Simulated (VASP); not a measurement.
Here is the system:

```
CELL_PARAMETERS angstrom
      0.00000     2.60000     2.60000
      2.60000     0.00000     2.60000
      2.60000     2.60000     0.00000
ATOMIC_POSITIONS crystal
  Mg 0.98654 0.01346 0.03269
  S  0.50000 0.50000 0.50000
```

The numbers are results of PBE GGA, VASP's PBE PAW potentials (set 64) (plane waves; VASP), not measurements. Settings: 400 eV cut-off, 7×7×7 Γ-centred mesh, Gaussian smearing of 0.050 eV, potentials Mg S.

Question: The ions are relaxed. Predict the relaxed structure.

Answer: 
```
CELL_PARAMETERS angstrom
      0.00000     2.60000     2.60000
      2.60000     0.00000     2.60000
      2.60000     2.60000     0.00000
ATOMIC_POSITIONS crystal
  Mg 0.99309 0.00691 0.01660
  S  0.49344 0.50656 0.51609
```
Space group Fm-3m (225), at a tolerance of 0.03 Å.

Question: How much energy does the relaxation gain?

Answer: The energy (σ→0) changes by -12.3 meV/atom, in 7 ionic steps.

The compound is MgS in the rock salt structure. In the starting cell atoms are displaced from their ideal sites. This run relaxes the ions in a fixed cell. Symmetry was kept, so distortions that lower it aren't found.
